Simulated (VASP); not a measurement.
Calculation: PBEsol GGA, VASP's PBE PAW potentials (set 64) (plane waves; VASP).

Input for VASP

INCAR:
```
! general
SYSTEM  = CdIn2O4
PREC    = Accurate
ENCUT   = 520
LREAL   = Auto
LASPH   = .True.

! electronic loop
EDIFF   = 1E-6
NELM    = 100
ALGO    = Normal
LMAXMIX = 4

! smearing
ISMEAR  = 0
SIGMA   = 0.01

! functional
GGA     = PS

! ions
ISIF    = 2

! output
LWAVE   = .False.
LCHARG  = .False.
```

### KPOINTS
```
Automatic mesh
0
Gamma
3 3 3
0.5 0.5 0.5
```

### POSCAR
```
CdIn2O4
1
    0.0000000000     4.6912520000     4.6912520000
    4.6912520000     0.0000000000     4.6912520000
    4.6912520000     4.6912520000     0.0000000000
Cd In O
2 4 8
Direct
  0.2500000000   0.2500000000   0.2500000000
  0.0000000000   0.0000000000   0.0000000000
  0.1250000000   0.6250000000   0.6250000000
  0.6250000000   0.6250000000   0.1250000000
  0.6250000000   0.1250000000   0.6250000000
  0.6250000000   0.6250000000   0.6250000000
  0.8617500000   0.8617500000   0.8617500000
  0.8352500000   0.3882500000   0.3882500000
  0.8617500000   0.8617500000   0.4147500000
  0.3882500000   0.8352500000   0.3882500000
  0.4147500000   0.8617500000   0.8617500000
  0.3882500000   0.3882500000   0.3882500000
  0.8617500000   0.4147500000   0.8617500000
  0.3882500000   0.3882500000   0.8352500000
```

POTCAR, in this order: Cd In_d O (PBE.64 set). Program: vasp_std.

What VASP printed:

**OUTCAR**
```
 ion  position               nearest neighbor table
   1  0.250  0.250  0.250-   8 2.25  10 2.25  12 2.25  14 2.25   3 3.89   5 3.89   3 3.89   4 3.89
                             6 3.89   4 3.89   5 3.89   6 3.89   5 3.89   6 3.89   3 3.89   4 3.89
   2  0.000  0.000  0.000-   7 2.25   9 2.25  11 2.25  13 2.25   4 3.89   6 3.89   3 3.89   5 3.89
                             4 3.89   5 3.89   6 3.89   3 3.89   6 3.89   3 3.89   4 3.89   5 3.89
   3  0.125  0.625  0.625-   7 2.23   9 2.23  10 2.23  12 2.23  13 2.23  14 2.23   6 3.32   4 3.32
                             5 3.32   4 3.32   5 3.32   6 3.32   1 3.89   2 3.89   1 3.89   2 3.89
   4  0.625  0.625  0.125-   7 2.23   8 2.23  10 2.23  11 2.23  12 2.23  13 2.23   6 3.32   3 3.32
                             5 3.32   6 3.32   5 3.32   3 3.32   2 3.89   1 3.89   2 3.89   1 3.89
   5  0.625  0.125  0.625-   7 2.23   8 2.23   9 2.23  11 2.23  12 2.23  14 2.23   6 3.32   4 3.32
                             3 3.32   4 3.32   6 3.32   3 3.32   2 3.89   1 3.89   2 3.89   1 3.89
   6  0.625  0.625  0.625-   8 2.23   9 2.23  10 2.23  11 2.23  13 2.23  14 2.23   3 3.32   4 3.32
                             5 3.32   4 3.32   5 3.32   3 3.32   2 3.89   1 3.89   2 3.89   1 3.89
   7  0.862  0.862  0.862-   3 2.23   4 2.23   5 2.23   2 2.25
   8  0.835  0.388  0.388-   4 2.23   5 2.23   6 2.23   1 2.25
   9  0.862  0.862  0.415-   3 2.23   5 2.23   6 2.23   2 2.25
  10  0.388  0.835  0.388-   3 2.23   4 2.23   6 2.23   1 2.25
  11  0.415  0.862  0.862-   4 2.23   5 2.23   6 2.23   2 2.25
  12  0.388  0.388  0.388-   3 2.23   4 2.23   5 2.23   1 2.25
  13  0.862  0.415  0.862-   3 2.23   4 2.23   6 2.23   2 2.25
  14  0.388  0.388  0.835-   3 2.23   5 2.23   6 2.23   1 2.25
  LATTYP: Found a face centered cubic cell.
 ALAT       =     9.3825040000
 Subroutine PRICEL returns:
 Original cell was already a primitive cell.
...
```

**OSZICAR**
```
       N       E                     dE             d eps       ncg     rms          rms(c)
DAV:   1     0.180873941729E+04    0.18087E+04   -0.57794E+04   928   0.219E+03
DAV:   2     0.299242749492E+03   -0.15095E+04   -0.14460E+04   920   0.648E+02
DAV:   3    -0.542153397066E+02   -0.35346E+03   -0.34189E+03   988   0.271E+02
DAV:   4    -0.881013297334E+02   -0.33886E+02   -0.33423E+02  1168   0.906E+01
DAV:   5    -0.890762017687E+02   -0.97487E+00   -0.97004E+00  1064   0.163E+01    0.246E+01
DAV:   6    -0.767382183209E+02    0.12338E+02   -0.52205E+01  1552   0.617E+01    0.174E+01
DAV:   7    -0.768779456397E+02   -0.13973E+00   -0.62831E+00  1008   0.132E+01    0.709E+00
DAV:   8    -0.767310661975E+02    0.14688E+00   -0.90388E-01  1408   0.488E+00    0.413E+00
DAV:   9    -0.766859799565E+02    0.45086E-01   -0.21333E-01  1320   0.381E+00    0.833E-01
DAV:  10    -0.766801453256E+02    0.58346E-02   -0.56899E-02  1216   0.182E+00    0.342E-01
DAV:  11    -0.766807718723E+02   -0.62655E-03   -0.33960E-03  1000   0.341E-01    0.211E-01
DAV:  12    -0.766811345494E+02   -0.36268E-03   -0.57323E-04  1128   0.182E-01    0.334E-02
DAV:  13    -0.766811262461E+02    0.83033E-05   -0.82042E-05  1416   0.586E-02    0.240E-02
DAV:  14    -0.766811295584E+02   -0.33123E-05   -0.20410E-05   920   0.201E-02    0.757E-03
DAV:  15    -0.766811294726E+02    0.85836E-07   -0.15327E-06   704   0.958E-03
   1 F= -.76681129E+02 E0= -.76681129E+02  d E =-.700866E-26
```

### OUTCAR
```
------------------------ aborting loop because EDIFF is reached ----------------------------------------
  FORCE on cell =-STRESS in cart. coord.  units (eV):
  Direction    XX          YY          ZZ          XY          YZ          ZX
  --------------------------------------------------------------------------------------
  Total       -9.3605255     -9.3605255     -9.3605255      0.0000000      0.0000000      0.0000000
  in kB      -72.6297466    -72.6297466    -72.6297466      0.0000000      0.0000000      0.0000000
  external PRESSURE =     -72.6297466 kB  Pullay stress =       0.0000000 kB
  volume of cell :      206.49
      direct lattice vectors                 reciprocal lattice vectors
     0.000000000  4.691252000  4.691252000    -0.106581356  0.106581356  0.106581356
     4.691252000  0.000000000  4.691252000     0.106581356 -0.106581356  0.106581356
     4.691252000  4.691252000  0.000000000     0.106581356  0.106581356 -0.106581356
 POSITION                                       TOTAL-FORCE (eV/Angst)
 -----------------------------------------------------------------------------------
      2.34563      2.34563      2.34563         0.000000      0.000000      0.000000
      0.00000      0.00000      0.00000         0.000000      0.000000      0.000000
      5.86407      3.51844      3.51844         0.000000      0.000000      0.000000
      3.51844      3.51844      5.86407         0.000000      0.000000      0.000000
      3.51844      5.86407      3.51844         0.000000      0.000000      0.000000
      5.86407      5.86407      5.86407         0.000000      0.000000      0.000000
      8.08537      8.08537      8.08537        -0.076775     -0.076775     -0.076775
      3.64276      5.73975      5.73975         0.076775     -0.076775     -0.076775
      5.98838      5.98838      8.08537         0.076775      0.076775     -0.076775
      5.73975      3.64276      5.73975        -0.076775      0.076775     -0.076775
      8.08537      5.98838      5.98838        -0.076775      0.076775      0.076775
      3.64276      3.64276      3.64276         0.076775      0.076775      0.076775
      5.98838      8.08537      5.98838         0.076775     -0.076775      0.076775
      5.73975      5.73975      3.64276        -0.076775     -0.076775      0.076775
 -----------------------------------------------------------------------------------
    total drift:                                0.000000     -0.000000     -0.000000
  FREE ENERGIE OF THE ION-ELECTRON SYSTEM (eV)
  ---------------------------------------------------
  free  energy   TOTEN  =       -76.6811294726 eV

  energy  without entropy=      -76.6811294726  energy(sigma->0) =      -76.68112947
```
(Selected blocks of OUTCAR.)

The structure comes from a computed database's CdIn2O4 entry; how it stands against other phases isn't given here. The cell was not relaxed at this level. The run is one of a series of settings (ENCUT = 520 against the base run), some of them coarse on purpose.
